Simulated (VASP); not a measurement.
Method: rev-vdW-DF2, VASP's PBE PAW potentials (set 64) (plane waves; VASP 6.6.1).

VASP input:

POSCAR:
```
Tm
1
    1.7700000000    -3.0657300000     0.0000000000
    1.7700000000     3.0657300000     0.0000000000
    0.0000000000     0.0000000000     5.5500000000
Tm
2
Direct
  0.3333330000   0.6666670000   0.2500000000
  0.6666670000   0.3333330000   0.7500000000
```

**KPOINTS**
```
Automatic mesh
0
Gamma
11 11 6
0 0 0
```

**INCAR**
```
! general
SYSTEM  =Tm
PREC    =Accurate
ENCUT   =520
LREAL   =.FALSE.
LASPH   =.TRUE.

! electronic loop
EDIFF   =1E-6
NELM    =100
ALGO    =Normal
LMAXMIX =6

! smearing
ISMEAR  =1
SIGMA   =0.1

! functional
GGA     =MK
LUSE_VDW=.TRUE.
AGGAC   =0.0
PARAM1  =0.1234568
PARAM2  =0.7114
ZAB_VDW =-1.8867

! ions
IBRION  =2
NSW     =60
ISIF    =3
EDIFFG  =-0.01

! output
LWAVE   =.FALSE.
LCHARG  =.FALSE.
```

POTCAR, in this order: Tm_3 (PBE.64 set). Program: vasp_std.

Output of the run:

### OUTCAR
```
 ion  position               nearest neighbor table
   1  0.333  0.667  0.250-   2 3.45   2 3.45   2 3.45   2 3.45   2 3.45   2 3.45
   2  0.667  0.333  0.750-   1 3.45   1 3.45   1 3.45   1 3.45   1 3.45   1 3.45
  LATTYP: Found a hexagonal cell.
 ALAT       =     3.5400000611
 C/A-ratio  =     1.5677965831
 Subroutine PRICEL returns:
 Original cell was already a primitive cell.
 Subroutine GETGRP returns: Found 24 space group operations
The static configuration has the point symmetry D_3d.
 The point group associated with its full space group is D_6h.
The dynamic configuration has the point symmetry D_3d.
 Subroutine INISYM returns: Found 24 space group operations
 Subroutine IBZKPT returns following result:
 Found     64 irreducible k-points:

 Following reciprocal coordinates:
            Coordinates               Weight
  0.000000  0.000000  0.000000      1.000000
  0.090909  0.000000  0.000000      6.000000
  0.181818  0.000000  0.000000      6.000000
  0.272727  0.000000  0.000000      6.000000
  0.363636  0.000000  0.000000      6.000000
  0.454545  0.000000  0.000000      6.000000
  0.090909  0.090909  0.000000      6.000000
  0.181818  0.090909  0.000000     12.000000
  0.272727  0.090909  0.000000     12.000000
  0.363636  0.090909  0.000000     12.000000
  0.454545  0.090909  0.000000      6.000000
  0.181818  0.181818  0.000000      6.000000
  0.272727  0.181818  0.000000     12.000000
  0.363636  0.181818  0.000000     12.000000
  0.272727  0.272727  0.000000      6.000000
  0.363636  0.272727  0.000000      6.000000
  0.000000  0.000000  0.166667      2.000000
  0.090909  0.000000  0.166667     12.000000
  0.181818  0.000000  0.166667     12.000000
  0.272727  0.000000  0.166667     12.000000
  0.363636  0.000000  0.166667     12.000000
  0.454545  0.000000  0.166667     12.000000
...
```

File OSZICAR:
```
       N       E                     dE             d eps       ncg     rms          rms(c)
DAV:   1     0.717985494867E+02    0.71799E+02   -0.84642E+03  1664   0.131E+03
DAV:   2     0.201620441312E+00   -0.71597E+02   -0.70476E+02  1692   0.409E+02
DAV:   3    -0.430949612934E+01   -0.45111E+01   -0.42473E+01  2699   0.629E+01
DAV:   4    -0.442810145943E+01   -0.11861E+00   -0.11479E+00  2639   0.843E+00
DAV:   5    -0.442968403273E+01   -0.15826E-02   -0.15821E-02  2408   0.863E-01    0.234E+01
DAV:   6    -0.443620196992E+01   -0.65179E-02   -0.28265E-02  2626   0.195E+00    0.139E+01
DAV:   7    -0.445109352362E+01   -0.14892E-01   -0.54090E-02  2505   0.269E+00    0.361E-01
DAV:   8    -0.445101625328E+01    0.77270E-04   -0.32204E-03  2167   0.510E-01    0.640E-02
DAV:   9    -0.445105483438E+01   -0.38581E-04   -0.21369E-04  2683   0.152E-01    0.292E-02
DAV:  10    -0.445105351344E+01    0.13209E-05   -0.30617E-05  2378   0.516E-02    0.440E-02
DAV:  11    -0.445105389614E+01   -0.38269E-06   -0.39620E-06  1809   0.189E-02
   1 F= -.44510539E+01 E0= -.44519071E+01  d E =-.445105E+01
       N       E                     dE             d eps       ncg     rms          rms(c)
DAV:   1    -0.455740484374E+01   -0.10635E+00   -0.20755E+00  1736   0.173E+01    0.204E+00
DAV:   2    -0.449332335011E+01    0.64081E-01   -0.17716E-01  2004   0.506E+00    0.908E-01
DAV:   3    -0.446095164895E+01    0.32372E-01   -0.64102E-02  2480   0.277E+00    0.331E-01
DAV:   4    -0.446078668380E+01    0.16497E-03   -0.39408E-03  2268   0.641E-01    0.243E-01
DAV:   5    -0.446094918226E+01   -0.16250E-03   -0.60925E-04  2264   0.248E-01    0.173E-02
DAV:   6    -0.446094123395E+01    0.79483E-05   -0.35375E-05  2641   0.545E-02    0.882E-03
DAV:   7    -0.446093773256E+01    0.35014E-05   -0.27424E-06  1533   0.148E-02    0.109E-03
DAV:   8    -0.446093756071E+01    0.17185E-06   -0.20676E-07   977   0.693E-03
   2 F= -.44609376E+01 E0= -.44619276E+01  d E =-.988366E-02
       N       E                     dE             d eps       ncg     rms          rms(c)
DAV:   1    -0.446303667179E+01   -0.20989E-02   -0.39066E-02  1736   0.237E+00    0.285E-01
DAV:   2    -0.446182731513E+01    0.12094E-02   -0.33752E-03  1999   0.715E-01    0.125E-01
DAV:   3    -0.446121622469E+01    0.61109E-03   -0.12014E-03  2472   0.378E-01    0.436E-02
DAV:   4    -0.446121132460E+01    0.49001E-05   -0.76385E-05  2384   0.901E-02    0.322E-02
DAV:   5    -0.446121344611E+01   -0.21215E-05   -0.11219E-05  2279   0.328E-02    0.235E-03
DAV:   6    -0.446121344280E+01    0.33092E-08   -0.41989E-07   892   0.732E-03
   3 F= -.44612134E+01 E0= -.44621557E+01  d E =-.101595E-01
       N       E                     dE             d eps       ncg     rms          rms(c)
DAV:   1    -0.446123979943E+01   -0.26353E-04   -0.60620E-04  1696   0.298E-01    0.366E-02
DAV:   2    -0.446122061893E+01    0.19180E-04   -0.54632E-05  2004   0.925E-02    0.160E-02
DAV:   3    -0.446121084946E+01    0.97695E-05   -0.18628E-05  2477   0.471E-02    0.532E-03
DAV:   4    -0.446121067852E+01    0.17094E-06   -0.94615E-07   879   0.117E-02
   4 F= -.44612107E+01 E0= -.44621476E+01  d E =-.101568E-01
       N       E                     dE             d eps       ncg     rms          rms(c)
DAV:   1    -0.446303979590E+01   -0.18289E-02   -0.57225E-02  1759   0.191E+00    0.189E-01
DAV:   2    -0.446224988139E+01    0.78991E-03   -0.21501E-03  2543   0.645E-01    0.109E-01
DAV:   3    -0.446181431341E+01    0.43557E-03   -0.49390E-04  2558   0.216E-01    0.484E-02
DAV:   4    -0.446181615120E+01   -0.18378E-05   -0.80292E-05  2388   0.731E-02    0.230E-02
DAV:   5    -0.446181592627E+01    0.22493E-06   -0.23979E-06  1255   0.176E-02
   5 F= -.44618159E+01 E0= -.44627952E+01  d E =-.605248E-03
       N       E                     dE             d eps       ncg     rms          rms(c)
DAV:   1    -0.446248739393E+01   -0.67124E-03   -0.26750E-02  1749   0.130E+00    0.130E-01
DAV:   2    -0.446212101160E+01    0.36638E-03   -0.10057E-03  2558   0.440E-01    0.734E-02
DAV:   3    -0.446191750497E+01    0.20351E-03   -0.23139E-04  2550   0.148E-01    0.310E-02
DAV:   4    -0.446191837299E+01   -0.86802E-06   -0.38028E-05  2348   0.503E-02    0.151E-02
DAV:   5    -0.446191825048E+01    0.12251E-06   -0.92528E-07   954   0.119E-02
   6 F= -.44619183E+01 E0= -.44629234E+01  d E =-.707572E-03
```

OUTCAR:
```
------------------------ aborting loop because EDIFF is reached ----------------------------------------
  FORCE on cell =-STRESS in cart. coord.  units (eV):
  Direction    XX          YY          ZZ          XY          YZ          ZX
  --------------------------------------------------------------------------------------
  Total       -0.0107108     -0.0107108     -0.0031058      0.0000000      0.0000000      0.0000000
  in kB       -0.2943668     -0.2943668     -0.0853560      0.0000000      0.0000000      0.0000000
  external PRESSURE =      -0.2246965 kB  Pullay stress =       0.0000000 kB
  volume of cell :       58.30
      direct lattice vectors                 reciprocal lattice vectors
     1.760137722 -3.048648032  0.000000000     0.284068680 -0.164007125 -0.000000000
     1.760137722  3.048648032 -0.000000000     0.284068680  0.164007125  0.000000000
     0.000000000 -0.000000000  5.432014587     0.000000000  0.000000000  0.184093762
 POSITION                                       TOTAL-FORCE (eV/Angst)
 -----------------------------------------------------------------------------------
      1.76014      1.01622      1.35800        -0.000000     -0.000000      0.000000
      1.76014     -1.01622      4.07401         0.000000      0.000000      0.000000
 -----------------------------------------------------------------------------------
    total drift:                               -0.000001      0.000069     -0.000012
  FREE ENERGIE OF THE ION-ELECTRON SYSTEM (eV)
  ---------------------------------------------------
  free  energy   TOTEN  =        -4.4619182505 eV

  energy  without entropy=       -4.4649338113  energy(sigma->0) =       -4.46292344

 reached required accuracy - stopping structural energy minimisation
```
(Selected blocks of OUTCAR.)

File CONTCAR:
```
Tm
   1.00000000000000
     1.7601377217989731   -3.0486480318829861    0.0000000000000000
     1.7601377217989731    3.0486480318829861   -0.0000000000000000
     0.0000000000000000   -0.0000000000000000    5.4320145870096290
  Tm
     2
Direct
     0.3333330000000032    0.6666669999999968    0.2500000000000000
     0.6666669999999968    0.3333330000000032    0.7500000000000000
```

The 4f electrons are frozen in the core of the lanthanide potential, so the 4f levels and their magnetism are missing. Energy and stress use the plane-wave basis of the starting cell.

The crystal is Tm metal in the hcp structure. This run relaxes it. Symmetry was kept, so distortions that lower it aren't found.
